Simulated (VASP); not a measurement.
Calculation: PBE GGA, VASP's PBE PAW potentials (set 64) (plane waves; VASP).

Input for VASP

### POSCAR
```
TlCl
1.0
  3.8948864110   0.0000000000   0.0000000000
  0.0000000000   3.8948864110   0.0000000000
  0.0000000000   0.0000000000   3.8948864110
Tl Cl
1 1
direct
  0.0000000000   0.0000000000   0.0000000000
  0.5000000000   0.5000000000   0.5000000000
```

### INCAR
```
SYSTEM=TlCl
PREC=Accurate; ENCUT=520; LREAL=.FALSE.
LASPH=.TRUE.; ICHARG=11
EDIFF=1E-6; NELM=100; ALGO=Normal
LMAXMIX=4
ISMEAR=0; SIGMA=0.05
GGA=PE
LWAVE=.FALSE.; LCHARG=.FALSE.
```

### KPOINTS
```
k-points along high-symmetry lines
15
Line-mode
Reciprocal
  0.000000   0.000000   0.000000 ! GAMMA
  0.000000   0.500000   0.000000 ! X

  0.000000   0.500000   0.000000 ! X
  0.500000   0.500000   0.000000 ! M

  0.500000   0.500000   0.000000 ! M
  0.000000   0.000000   0.000000 ! GAMMA

  0.000000   0.000000   0.000000 ! GAMMA
  0.500000   0.500000   0.500000 ! R

  0.500000   0.500000   0.500000 ! R
  0.000000   0.500000   0.000000 ! X

  0.500000   0.500000   0.500000 ! R
  0.500000   0.500000   0.000000 ! M
```

POTCAR, in this order: Tl_d Cl (PBE.64 set). Program: vasp_std. Read from the step before: CHGCAR.

Output of the run:

### OUTCAR
```
 ion  position               nearest neighbor table
   1  0.000  0.000  0.000-   2 3.37   2 3.37   2 3.37   2 3.37   2 3.37   2 3.37   2 3.37   2 3.37
  LATTYP: Found a simple cubic cell.
 ALAT       =     3.8948864110
 Subroutine PRICEL returns:
 Original cell was already a primitive cell.
 Subroutine GETGRP returns: Found 48 space group operations
The static configuration has the point symmetry O_h .
The dynamic configuration has the point symmetry O_h .
 Subroutine INISYM returns: Found 48 space group operations
   k-points           NKPTS =     90   k-points in BZ     NKDIM =     90   number of bands    NBANDS=     14
   number of dos      NEDOS =    301   number of ions     NIONS =      2
   total plane-waves  NPLWV =  27000
   dimension x,y,z NGX =    30 NGY =   30 NGZ =   30
   dimension x,y,z NGXF=    60 NGYF=   60 NGZF=   60
   ions per type =               1   1
   PREC   = accura    normal or accurate (medium, high low for compatibility)
   ISTART =      0    job   : 0-new  1-cont  2-samecut
   ICHARG =     11    charge: 1-file 2-atom 10-const
   ISPIN  =      1    spin polarized calculation?
   LNONCOLLINEAR =      F non collinear calculations
   LSORBIT =      F    spin-orbit coupling
   INIWAV =      1    electr: 0-lowe 1-rand  2-diag
   ENCUT  =  520.0 eV  38.22 Ry    6.18 a.u.   7.24  7.24  7.24*2*pi/ulx,y,z
   NELM   =    100;   NELMIN=  2; NELMDL= -5     # of ELM steps
   EDIFF  = 0.1E-05   stopping-criterion for ELM
   LREAL  =      F    real-space projection
   NLSPLINE    = F    spline interpolate recip. space projectors
   LMAXMIX     =    4 max onsite mixed and CHGCAR
   VOSKOWN=      0    Vosko Wilk Nusair interpolation
   EDIFFG = 0.1E-04   stopping-criterion for IOM
   NSW    =      0    number of steps for IOM
   NBLOCK =      1;   KBLOCK =      1    inner block; outer block
   IBRION =     -1    ionic relax: 0-MD 1-quasi-New 2-CG
   NFREE  =      0    steps in history (QN), initial steepest desc. (CG)
   ISIF   =      2    stress and relaxation
   ISYM   =      2    0-nonsym 1-usesym 2-fastsym
   TEIN   =    0.0    initial temperature
   TEBEG  =    0.0;   TEEND  =   0.0 temperature during run
   SMASS  =  -3.00    Nose mass-parameter (am)
   PSTRESS=    0.0 pullay stress
   NELECT =      20.0000    total number of electrons
   EFERMI =   0.00;   METHOD = LEGACY
   ISMEAR =     0;   SIGMA  =   0.05  broadening in eV -4-tet -1-fermi 0-gaus
   IALGO  =     38    algorithm
   LDIAG  =      T    sub-space diagonalisation (order eigenvalues)
   IMIX   =      4    mixing-type and parameters
     AMIX     =   0.40;   BMIX     =  1.00
     AMIX_MAG =   1.60;   BMIX_MAG =  1.00
     AMIN     =   0.10
   GGA     = PE    functional components
   VOSKOWN =     0    Vosko Wilk Nusair interpolation
   LHFCALC =     F    Hartree Fock is set to
   LHFONE  =     F    Hartree Fock one center treatment
   AEXX    =    0.0000 exact exchange contribution
   IVDW    =     0    specifies the selected vdW correction
   LEPSILON=     F    determine dielectric tensor
   LRPA    =     F    only Hartree local field effects (RPA)
  energy-cutoff  :      520.00
  volume of cell :       59.09
      direct lattice vectors                 reciprocal lattice vectors
     3.894886411  0.000000000  0.000000000     0.256746897  0.000000000  0.000000000
     0.000000000  3.894886411  0.000000000     0.000000000  0.256746897  0.000000000
     0.000000000  0.000000000  3.894886411     0.000000000  0.000000000  0.256746897
 k-point     1 :   0.0000 0.0000 0.0000  plane waves:    1575
 k-point     2 :   0.0000 0.0357 0.0000  plane waves:    1575
 k-point     3 :   0.0000 0.0714 0.0000  plane waves:    1587
 k-point     4 :   0.0000 0.1071 0.0000  plane waves:    1583
 k-point     5 :   0.0000 0.1429 0.0000  plane waves:    1587
 k-point     6 :   0.0000 0.1786 0.0000  plane waves:    1595
 k-point     7 :   0.0000 0.2143 0.0000  plane waves:    1595
 k-point     8 :   0.0000 0.2500 0.0000  plane waves:    1582
 k-point     9 :   0.0000 0.2857 0.0000  plane waves:    1582
 k-point    10 :   0.0000 0.3214 0.0000  plane waves:    1582
 k-point    11 :   0.0000 0.3571 0.0000  plane waves:    1594
...
```

### OSZICAR
```
       N       E                     dE             d eps       ncg     rms          rms(c)
DAV:   1     0.961196433112E+02    0.96120E+02   -0.10211E+04  2616   0.126E+03
DAV:   2    -0.195510756421E+01   -0.98075E+02   -0.94402E+02  3210   0.253E+02
DAV:   3    -0.582537577326E+01   -0.38703E+01   -0.38639E+01  2772   0.448E+01
DAV:   4    -0.585365791440E+01   -0.28282E-01   -0.28279E-01  3090   0.459E+00
DAV:   5    -0.585400832455E+01   -0.35041E-03   -0.35041E-03  2940   0.504E-01
DAV:   6    -0.585401552202E+01   -0.71975E-05   -0.71974E-05  3078   0.696E-02
DAV:   7    -0.585401569720E+01   -0.17518E-06   -0.17519E-06  2890   0.103E-02
   1 F= -.58540157E+01 E0= -.58540157E+01  d E =-.247379E-12
```

**OUTCAR**
```
 val. band max:        2.2002631115   @ k =   0.0000   0.5000   0.0000

 cond. band min:       4.3956727379   @ k =   0.0000   0.5000   0.0000



 k-point     1 :       0.0000    0.0000    0.0000
  band No.  band energies     occupation
      1     -11.2948      2.00000
      2      -7.6470      2.00000
      3      -7.6470      2.00000
      4      -7.4328      2.00000
      5      -7.4328      2.00000
      6      -7.4328      2.00000
      7      -2.2456      2.00000
      8       0.8886      2.00000
      9       0.8886      2.00000
     10       0.8886      2.00000
     11       9.8448      0.00000
     12       9.8448      0.00000
     13       9.8448      0.00000
     14      10.1559      0.00000

 k-point     2 :       0.0000    0.0357    0.0000
  band No.  band energies     occupation
      1     -11.2923      2.00000
      2      -7.6469      2.00000
      3      -7.6450      2.00000
      4      -7.4337      2.00000
      5      -7.4337      2.00000
      6      -7.4327      2.00000
      7      -2.2552      2.00000
      8       0.8931      2.00000
      9       0.8931      2.00000
     10       0.8967      2.00000
     11       9.5573      0.00000
     12       9.8314      0.00000
     13       9.8314      0.00000
     14      10.1640      0.00000

 k-point     3 :       0.0000    0.0714    0.0000
  band No.  band energies     occupation
      1     -11.2848      2.00000
      2      -7.6464      2.00000
      3      -7.6393      2.00000
      4      -7.4362      2.00000
      5      -7.4362      2.00000
      6      -7.4325      2.00000
      7      -2.2833      2.00000
      8       0.9065      2.00000
      9       0.9065      2.00000
     10       0.9213      2.00000
     11       9.1172      0.00000
     12       9.7919      0.00000
     13       9.7919      0.00000
     14      10.1882      0.00000

 k-point     4 :       0.0000    0.1071    0.0000
  band No.  band energies     occupation
      1     -11.2725      2.00000
...
```

The density is held fixed in this step, so its total energy and stress have no physical meaning. Unless said otherwise, spin-orbit coupling is left out, though it shifts the bands of the heavy elements here.

The compound is TlCl in the CsCl type structure. It was relaxed first.
